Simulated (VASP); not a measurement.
Given:

```
CELL_PARAMETERS angstrom
      0.00000     9.07559     9.07559
      9.07559     0.00000     9.07559
      9.07559     9.07559     0.00000
ATOMIC_POSITIONS crystal
  Sn 0.00000 0.00000 0.00000
  Sn 0.00000 0.00000 0.33333
  Sn 0.00000 0.00000 0.66667
  Sn 0.00000 0.33333 0.00000
  Sn 0.00000 0.33333 0.33333
  Sn 0.00000 0.33333 0.66667
  Sn 0.00000 0.66667 0.00000
  Sn 0.00000 0.66667 0.33333
  Sn 0.00000 0.66667 0.66667
  Sn 0.33333 0.00000 0.00000
  Sn 0.33333 0.00000 0.33333
  Sn 0.33333 0.00000 0.66667
  Sn 0.33333 0.33333 0.00000
  Sn 0.33333 0.33333 0.33333
  Sn 0.33333 0.66667 0.00000
  Sn 0.33333 0.66667 0.33333
  Sn 0.33333 0.66667 0.66667
  Sn 0.66667 0.00000 0.00000
  Sn 0.66667 0.00000 0.33333
  Sn 0.66667 0.00000 0.66667
  Sn 0.66667 0.33333 0.00000
  Sn 0.66667 0.33333 0.33333
  Sn 0.66667 0.33333 0.66667
  Sn 0.66667 0.66667 0.00000
  Sn 0.66667 0.66667 0.33333
  Sn 0.66667 0.66667 0.66667
  Se 0.16667 0.16667 0.16667
  Se 0.16667 0.16667 0.50000
  Se 0.16671 0.16294 0.83769
  Se 0.16667 0.50000 0.16667
  Se 0.16536 0.49831 0.50570
  Se 0.16700 0.50193 0.83661
  Se 0.16667 0.83333 0.16667
  Se 0.16667 0.83333 0.50000
  Se 0.16667 0.83333 0.83333
  Se 0.50000 0.16667 0.16667
  Se 0.49875 0.16286 0.49971
  Se 0.50240 0.16790 0.83582
  Se 0.50000 0.50000 0.16667
  Se 0.49835 0.50388 0.49845
  Se 0.50000 0.50000 0.83333
  Se 0.50000 0.83333 0.16667
  Se 0.50000 0.83333 0.50000
  Se 0.50000 0.83333 0.83333
  Se 0.83333 0.16667 0.16667
  Se 0.83333 0.16667 0.50000
  Se 0.83333 0.16667 0.83333
  Se 0.83333 0.50000 0.16667
  Se 0.83333 0.50000 0.50000
  Se 0.83333 0.50000 0.83333
  Se 0.83333 0.83333 0.16667
  Se 0.83333 0.83333 0.50000
  Se 0.83333 0.83333 0.83333
```
Cell charge -1.

Calculation: PBE GGA, VASP's PBE PAW potentials (set 64) (plane waves; VASP). Run with PREC = Normal, LREAL = Auto, ISYM = 0, NELECT = 267.0, EDIFF = 1E-5, 400 eV cut-off, 1×1×1 Γ-centred mesh, Gaussian smearing of 0.050 eV, potentials Sn Se. The cell's moment is fixed (NUPDOWN = 1).

The cell is charged, with a uniform compensating background. The supercell is sampled at Γ alone, which is coarse: total energies, pressure and levels can be off, energies of defects by several tenths of an eV. The run has a spin-polarised start.

Task: The ions are relaxed. Predict the relaxed structure.

Result: 
```
CELL_PARAMETERS angstrom
      0.00000     9.07559     9.07559
      9.07559     0.00000     9.07559
      9.07559     9.07559     0.00000
ATOMIC_POSITIONS crystal
  Sn 0.00099 0.00017 0.99957
  Sn 0.99909 0.99896 0.33220
  Sn 0.99922 0.99904 0.66928
  Sn 0.00582 0.33333 0.99419
  Sn 0.99914 0.33613 0.33219
  Sn 0.00624 0.33341 0.66657
  Sn 0.00091 0.66628 0.99942
  Sn 0.00094 0.66528 0.33450
  Sn 0.00612 0.66054 0.66658
  Sn 0.33338 0.00594 0.99406
  Sn 0.33612 0.99911 0.33216
  Sn 0.33336 0.00597 0.66654
  Sn 0.33335 0.33340 0.99417
  Sn 0.33328 0.33329 0.33961
  Sn 0.33075 0.66751 0.00075
  Sn 0.33320 0.66049 0.33953
  Sn 0.33333 0.66080 0.66656
  Sn 0.66630 0.00084 0.99879
  Sn 0.66615 0.00025 0.33359
  Sn 0.66085 0.00580 0.66645
  Sn 0.66776 0.33040 0.00077
  Sn 0.66089 0.33331 0.33894
  Sn 0.66082 0.33353 0.66650
  Sn 0.66775 0.66765 0.00071
  Sn 0.66588 0.66627 0.33359
  Sn 0.66762 0.66759 0.66367
  Se 0.16712 0.16691 0.16644
  Se 0.16671 0.16658 0.50063
  Se 0.16498 0.16405 0.83616
  Se 0.16693 0.49965 0.16736
  Se 0.16469 0.50161 0.49924
  Se 0.16500 0.50200 0.83590
  Se 0.16718 0.83373 0.16676
  Se 0.16673 0.83277 0.50057
  Se 0.16658 0.83327 0.83347
  Se 0.49916 0.16731 0.16797
  Se 0.50134 0.16411 0.49848
  Se 0.50188 0.16496 0.83614
  Se 0.49941 0.49975 0.16766
  Se 0.50109 0.50272 0.49855
  Se 0.49973 0.50008 0.83336
  Se 0.49920 0.83279 0.16793
  Se 0.49953 0.83339 0.50080
  Se 0.49975 0.83377 0.83344
  Se 0.83319 0.16751 0.16694
  Se 0.83240 0.16698 0.50046
  Se 0.83314 0.16740 0.83308
  Se 0.83277 0.49894 0.16748
  Se 0.83379 0.49933 0.50120
  Se 0.83403 0.49968 0.83363
  Se 0.83357 0.83297 0.16792
  Se 0.83324 0.83342 0.50163
  Se 0.83282 0.83352 0.83324
```
Cell charge -1. The cell ends with 1.00 μB, on the first 30 sites 0.02 0.01 0.01 0.02 0.01 0.01 0.02 0.02 0.01 0.01 0.01 0.01 0.01 0.01 0.01 0.01 0.01 0.02 0.02 0.01 0.01 0.01 0.01 0.01 0.02 0.01 0.01 0.01 0.02 0.01 μB.

Task: How much energy does the relaxation gain?

Result: The energy (σ→0) changes by -3.7 meV/atom, in 7 ionic steps.

```
step  E(σ→0) (eV)  max force (eV/Å)  pressure (GPa)  volume (Å³)
----  -----------  ----------------  --------------  -----------
1       -218.1368             0.374           -0.87      1495.04
2       -218.2218             0.274           -0.86      1495.04
3       -218.2919             0.146           -0.80      1495.04
4       -218.3107             0.106           -0.82      1495.04
5       -218.3307             0.042           -0.84      1495.04
6       -218.3307             0.039           -0.84      1495.04
7       -218.3322             0.025           -0.85      1495.04
```

The cell is a supercell with a defect, built from a database entry that may be metastable or hypothetical: vac_Sn, charge -1.
